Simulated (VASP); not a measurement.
# GdGa2 (P6/mmm) in VASP: single point with PBEsol

Aim: the single point of GdGa2 with PBEsol.

All numbers are computed with VASP 6.6.1; they aren't measurements. Logs are shortened: lines on timing, memory, paths and dates and some standing lists are left out, and cuts for length are marked.

## (1) The cell of the first run

It takes space group P6/mmm (No. 191, hexagonal). Conventional cell: a = 4.206 Å, b = 4.206 Å, c = 4.117 Å, α = 90.00°, β = 90.00°, γ = 120.00°. Gd (site symmetry 6/mmm) has 12 Ga at 3.18 Å and 8 Gd at 4.12 to 4.21 Å within 4.3 Å. Within 3.2 Å of Ga (site symmetry -6m2) lie 3 Ga at 2.43 Å and 6 Gd at 3.18 Å.

## (2) Single point, PBEsol, collinear spin, ferromagnetic start (21.02 Å³/atom)

File INCAR:

```
SYSTEM = GdGa2
ALGO = Normal
EDIFF = 1E-6
ENCUT = 520
GGA = PS
ISIF = 2
ISMEAR = 0
ISPIN = 2
LASPH = .True.
LCHARG = .False.
LMAXMIX = 6
LORBIT = 11
LREAL = .False.
LWAVE = .False.
MAGMOM = 7.73 0 0
NBANDS = 33
NELM = 150
PREC = Accurate
SIGMA = 0.05
```

File KPOINTS:

```
k-points
0
Gamma
  10 10 8
  0 0 0
```

File POSCAR:

```
GdGa2
1.0
    4.2056694304      0.0000000000      0.0000000000
   -2.1028347152      3.6422165667      0.0000000000
    0.0000000000      0.0000000000      4.1172064689
Gd Ga
1 2
Direct
    0.0000000000      0.0000000000      0.0000000000
    0.3333333333      0.6666666667      0.5000000000
    0.6666666667      0.3333333333      0.5000000000
```

Potentials or basis: VASP PAW PBE potentials, release 64 (Gd, Ga_d).

Command:

```bash
$ cat potpaw_PBE.64/Gd/POTCAR potpaw_PBE.64/Ga_d/POTCAR > POTCAR
$ mpirun -np 1 vasp_std > vasp.out
```

OUTCAR:

```text
SYSTEM = GdGa2
   EDIFF = 1E-6
   ENCUT = 520
   GGA = PS
   ISIF = 2
   ISMEAR = 0
   ISPIN = 2
   LASPH = .True.
   LORBIT = 11
   LREAL = .False.
   NELM = 150
   PREC = Accurate

 ion  position               nearest neighbor table
   1  0.000  0.000  0.000-   2 3.18   3 3.18   2 3.18   3 3.18   3 3.18   3 3.18   2 3.18   2 3.18
                             3 3.18   3 3.18   2 3.18   2 3.18
   2  0.333  0.667  0.500-   3 2.43   3 2.43   3 2.43   1 3.18   1 3.18   1 3.18   1 3.18   1 3.18
                             1 3.18
   3  0.667  0.333  0.500-   2 2.43   2 2.43   2 2.43   1 3.18   1 3.18   1 3.18   1 3.18   1 3.18
                             1 3.18

  LATTYP: Found a hexagonal cell.
 ALAT       =     4.2056694304
 C/A-ratio  =     0.9789657835

  Lattice vectors:

 A1 = (   4.2056694304,   0.0000000000,   0.0000000000)
 A2 = (  -2.1028347152,   3.6422165667,   0.0000000000)
 A3 = (   0.0000000000,   0.0000000000,   4.1172064689)

Analysis of symmetry for initial positions (statically):
=====================================================================
 Subroutine PRICEL returns:
 Original cell was already a primitive cell.

 Routine SETGRP: Setting up the symmetry group for a
 hexagonal supercell.

 Subroutine GETGRP returns: Found 24 space group operations
 (whereof 24 operations were pure point group operations)
 out of a pool of 24 trial point group operations.

The static configuration has the point symmetry D_6h.

Analysis of symmetry for dynamics (positions and initial velocities):
=====================================================================
 Subroutine PRICEL returns:
 Original cell was already a primitive cell.

 Routine SETGRP: Setting up the symmetry group for a
 hexagonal supercell.

 Subroutine GETGRP returns: Found 24 space group operations
 (whereof 24 operations were pure point group operations)
 out of a pool of 24 trial point group operations.

The dynamic configuration has the point symmetry D_6h.

Analysis of structural, dynamic, and magnetic symmetry:
=====================================================================
 Subroutine PRICEL returns:
 Original cell was already a primitive cell.

 Routine SETGRP: Setting up the symmetry group for a
 hexagonal supercell.

 Subroutine GETGRP returns: Found 24 space group operations
 (whereof 24 operations were pure point group operations)
 out of a pool of 24 trial point group operations.

The overall configuration has the point symmetry D_6h.

 Subroutine INISYM returns: Found 24 space group operations
 (whereof 24 operations are pure point group operations),
 and found     1 'primitive' translations

----------------------------------------------------------------------------------------

                                     Primitive cell

  volume of cell :      63.0672

  direct lattice vectors                    reciprocal lattice vectors
     4.205669430  0.000000000  0.000000000     0.237774275  0.137279042  0.000000000
    -2.102834715  3.642216567  0.000000000     0.000000000  0.274558083  0.000000000
     0.000000000  0.000000000  4.117206469     0.000000000  0.000000000  0.242883131

  length of vectors
     4.205669430  4.205669430  4.117206469     0.274558083  0.274558083  0.242883131

  position of ions in fractional coordinates (direct lattice)
     0.000000000  0.000000000  0.000000000
     0.333333333  0.666666667  0.500000000
     0.666666667  0.333333333  0.500000000

  ion indices of the primitive-cell ions
   primitive index   ion index
                 1           1
                 2           2
                 3           3

----------------------------------------------------------------------------------------

 KPOINTS: k-points

Automatic generation of k-mesh.
 Grid dimensions read from file:
 generate k-points for:   10   10    8

 Generating k-lattice:

  Cartesian coordinates                     Fractional coordinates (reciprocal lattice)
     0.023777428  0.013727904  0.000000000     0.100000000  0.000000000  0.000000000
     0.000000000  0.027455808  0.000000000     0.000000000  0.100000000  0.000000000
     0.000000000  0.000000000  0.030360391     0.000000000  0.000000000  0.125000000

  Length of vectors
     0.027455808  0.027455808  0.030360391

  Shift w.r.t. Gamma in fractional coordinates (k-lattice)
     0.000000000  0.000000000  0.000000000

 Subroutine IBZKPT returns following result:
 ===========================================

 Found     70 irreducible k-points:

 Following reciprocal coordinates:
            Coordinates               Weight
  0.000000  0.000000  0.000000      1.000000
  0.100000 -0.000000  0.000000      6.000000
  0.200000 -0.000000  0.000000      6.000000
  0.300000 -0.000000  0.000000      6.000000
  0.400000  0.000000  0.000000      6.000000
  0.500000 -0.000000  0.000000      3.000000
[... 16 lines left out ...]
  0.300000  0.100000  0.125000     24.000000
  0.400000  0.100000  0.125000     24.000000
 [... further k-points ...]
   k-points           NKPTS =     70   k-points in BZ     NKDIM =     70   number of bands    NBANDS=     33
   number of dos      NEDOS =    301   number of ions     NIONS =      3
   total plane-waves  NPLWV =  32768
   dimension x,y,z NGX =    32 NGY =   32 NGZ =   32
   dimension x,y,z NGXF=    64 NGYF=   64 NGZF=   64
   ions per type =               1   2
   NGX,Y,Z   is equivalent  to a cutoff of  12.65, 12.65, 12.92 a.u.
   NGXF,Y,Z  is equivalent  to a cutoff of  25.30, 25.30, 25.84 a.u.
 SYSTEM =  GdGa2
   PREC   = accura    normal or accurate (medium, high low for compatibility)
   ISTART =      0    job   : 0-new  1-cont  2-samecut
   ICHARG =      2    charge: 1-file 2-atom 10-const
   ISPIN  =      2    spin polarized calculation?
   LNONCOLLINEAR =      F non collinear calculations
   LSORBIT =      F    spin-orbit coupling
   LASPH  =      T    aspherical Exc in radial PAW
   ENCUT  =  520.0 eV  38.22 Ry    6.18 a.u.   7.82  7.82  7.66*2*pi/ulx,y,z
   NELM   =    150;   NELMIN=  2; NELMDL= -5     # of ELM steps
   EDIFF  = 0.1E-05   stopping-criterion for ELM
   LREAL  =      F    real-space projection
   EDIFFG = 0.1E-04   stopping-criterion for IOM
   NSW    =      0    number of steps for IOM
   IBRION =     -1    ionic relax: 0-MD 1-quasi-New 2-CG
   NFREE  =      0    steps in history (QN), initial steepest desc. (CG)
   ISIF   =      2    stress and relaxation
   ISYM   =      2    0-nonsym 1-usesym 2-fastsym
   POTIM  = 0.5000    time-step for ionic-motion
   TEBEG  =    0.0;   TEEND  =   0.0 temperature during run
   PSTRESS=    0.0 pullay stress
   NELECT =      44.0000    total number of electrons
   NUPDOWN=      -1.0000    fix difference up-down
   EMIN   =  10.00;   EMAX   =-10.00  energy-range for DOS
   EFERMI =   0.00;   METHOD = LEGACY
   ISMEAR =     0;   SIGMA  =   0.05  broadening in eV -4-tet -1-fermi 0-gaus
   EFERMI_NEDOS =   21; number of points for ismear=-14 and -15
   IALGO  =     38    algorithm
   IMIX   =      4    mixing-type and parameters
     AMIX     =   0.40;   BMIX     =  1.00
     AMIX_MAG =   1.60;   BMIX_MAG =  1.00
  volume/ion in A,a.u.               =      21.02       141.87
  Fermi-wavevector in a.u.,A,eV,Ry     =   1.451971  2.743827 28.684063  2.108219
  Thomas-Fermi vector in A             =   2.569407
   LORBIT       =     11    0 simple, 1 ext, 2 COOP (PROOUT), +10 PAW based schemes
   GGA     = PS    functional components
   LHFCALC =     F    Hartree Fock is set to
   AEXX    =    0.0000 exact exchange contribution
   IVDW    =     0    specifies the selected vdW correction
   LEPSILON=     F    determine dielectric tensor
   LRPA    =     F    only Hartree local field effects (RPA)
 spin polarized calculation
 Gauss-broadening in eV      SIGMA  =   0.05
  energy-cutoff  :      520.00
  volume of cell :       63.07
 maximum number of plane-waves:      1726
 NGX is ok and might be reduce to    32
   NGX = 15   NGY = 15   NGZ = 15

 number of electron      44.0000006 magnetization       7.1337336

 Free energy of the ion-electron system (eV)
  ---------------------------------------------------
  ext. energy  EPLUGINS =         0.00000000
  ---------------------------------------------------
  free energy    TOTEN  =       -20.83414782 eV

  energy without entropy =      -20.83196480  energy(sigma->0) =      -20.83305631

 E-fermi :   4.6300     XC(G=0): -11.1785

 val. band max:        4.6276395656   @ k =   0.2000   0.1000   0.3750
 cond. band min:       4.6360026054   @ k =   0.1000  -0.0000   0.0000
 fundamental gap:      0.0083630398
 Fermi energy:         4.6299892817

 spin component 1

 k-point     1 :       0.0000    0.0000    0.0000
  band No.  band energies     occupation
      1     -40.3767      1.00000
      2     -17.7620      1.00000
      3     -17.6806      1.00000
      4     -17.6806      1.00000
      5     -10.1020      1.00000
      6     -10.0218      1.00000
[... 25 lines left out ...]
     32       9.3123      0.00000
     33       9.6744      0.00000

 k-point     2 :       0.1000   -0.0000    0.0000
  band No.  band energies     occupation
      1     -40.3762      1.00000
      2     -17.7606      1.00000
      3     -17.6940      1.00000
      4     -17.6835      1.00000
      5     -10.1039      1.00000
      6     -10.0539      1.00000
[... 25 lines left out ...]
     32       9.4930      0.00000
     33      10.4047      0.00000
[... 754 lines left out ...]
     32      10.7174      0.00000
     33      12.2202      0.00000

 k-point    24 :       0.4000    0.1000    0.1250
  band No.  band energies     occupation
      1     -40.3709      1.00000
      2     -17.8067      1.00000
      3     -17.7649      1.00000
      4     -17.7168      1.00000
      5     -10.2616      1.00000
      6     -10.1664      1.00000
[... 25 lines left out ...]
     32      10.6214      0.00000
     33      12.6794      0.00000

 [... further k-points ...]

 spin component 2

 k-point     1 :       0.0000    0.0000    0.0000
  band No.  band energies     occupation
      1     -37.2404      1.00000
      2     -15.5305      1.00000
      3     -15.4307      1.00000
      4     -15.4307      1.00000
      5     -10.1048      1.00000
      6     -10.0270      1.00000
[... 25 lines left out ...]
     32       9.8881      0.00000
     33      10.3163      0.00000

 k-point     2 :       0.1000   -0.0000    0.0000
  band No.  band energies     occupation
      1     -37.2398      1.00000
      2     -15.5288      1.00000
      3     -15.4497      1.00000
      4     -15.4346      1.00000
      5     -10.1069      1.00000
      6     -10.0584      1.00000
[... 25 lines left out ...]
     32      10.0940      0.00000
     33      10.9166      0.00000
[... 754 lines left out ...]
     32      11.2380      0.00000
     33      12.6564      0.00000

 k-point    24 :       0.4000    0.1000    0.1250
  band No.  band energies     occupation
      1     -37.2324      1.00000
      2     -15.6062      1.00000
      3     -15.5359      1.00000
      4     -15.4792      1.00000
      5     -10.2653      1.00000
      6     -10.1709      1.00000
[... 25 lines left out ...]
     32      11.1328      0.00000
     33      13.1876      0.00000

 [... further k-points ...]

------------------------ aborting loop because EDIFF is reached ----------------------------------------

  FORCE on cell =-STRESS in cart. coord.  units (eV):
  Direction    XX          YY          ZZ          XY          YZ          ZX
  --------------------------------------------------------------------------------------
  -------------------------------------------------------------------------------------
  Total       -0.5715295     -0.5715295     -0.5187710      0.0000000      0.0000000      0.0000000
  in kB      -14.5193006    -14.5193006    -13.1790078      0.0000000      0.0000000      0.0000000
  external PRESSURE =     -14.0725363 kB  Pullay stress =       0.0000000 kB

 VOLUME and BASIS-vectors are now :
 -----------------------------------------------------------------------------
  energy-cutoff  :      520.00
  volume of cell :       63.07
      direct lattice vectors                 reciprocal lattice vectors
     4.205669430  0.000000000  0.000000000     0.237774275  0.137279042  0.000000000
    -2.102834715  3.642216567  0.000000000     0.000000000  0.274558083  0.000000000
     0.000000000  0.000000000  4.117206469     0.000000000  0.000000000  0.242883131

 POSITION                                       TOTAL-FORCE (eV/Angst)
 -----------------------------------------------------------------------------------
      0.00000      0.00000      0.00000        -0.000000      0.000000      0.000000
     -0.00000      2.42814      2.05860         0.000000     -0.000000      0.000000
      2.10283      1.21407      2.05860        -0.000000      0.000000      0.000000
 -----------------------------------------------------------------------------------
    total drift:                                0.000000      0.000000     -0.000000

  FREE ENERGIE OF THE ION-ELECTRON SYSTEM (eV)
  ---------------------------------------------------
  free  energy   TOTEN  =       -20.8341478246 eV

  energy  without entropy=      -20.8319648050  energy(sigma->0) =      -20.83305631

 total charge

# of ion       s       p       d       f       tot
--------------------------------------------------
    1        2.021   5.588   0.544   6.992  15.145
    2        0.903   0.925   9.951   0.000  11.778
    3        0.903   0.925   9.951   0.000  11.778
--------------------------------------------------
tot          3.826   7.438  20.446   6.992  38.702

 magnetization (x)

# of ion       s       p       d       f       tot
--------------------------------------------------
    1       -0.005  -0.074   0.109   6.811   6.841
    2       -0.010  -0.012   0.004   0.000  -0.019
    3       -0.010  -0.012   0.004   0.000  -0.019
--------------------------------------------------
tot         -0.025  -0.098   0.116   6.811   6.803
```

It took 27 min on 1 thread of Intel Xeon 8259CL, shared host; peak memory 0.39 GiB.

What came out:

```yaml
Free_energy: -20.8341 eV
Pressure: -1.4 GPa
Net_moment: 7.13 μB per cell
Site_moments: Gd +6.84; Ga -0.02 μB
Valence_electrons_inside_the_program's_atomic_spheres: Gd 15.14; Ga 11.78
```

Stress tensor (GPa, compression positive):
```
-1.45  0.00  0.00
 0.00 -1.45  0.00
 0.00  0.00 -1.32
```

Caveat: the PAW data sets were made with another functional, which shifts forces and pressure a little; spin-orbit coupling is left out, which moves the levels of the heavy elements; semilocal functionals describe open f shells poorly, which spoils levels, moments and volumes. The state reached can hang on the start; a lower one may exist.
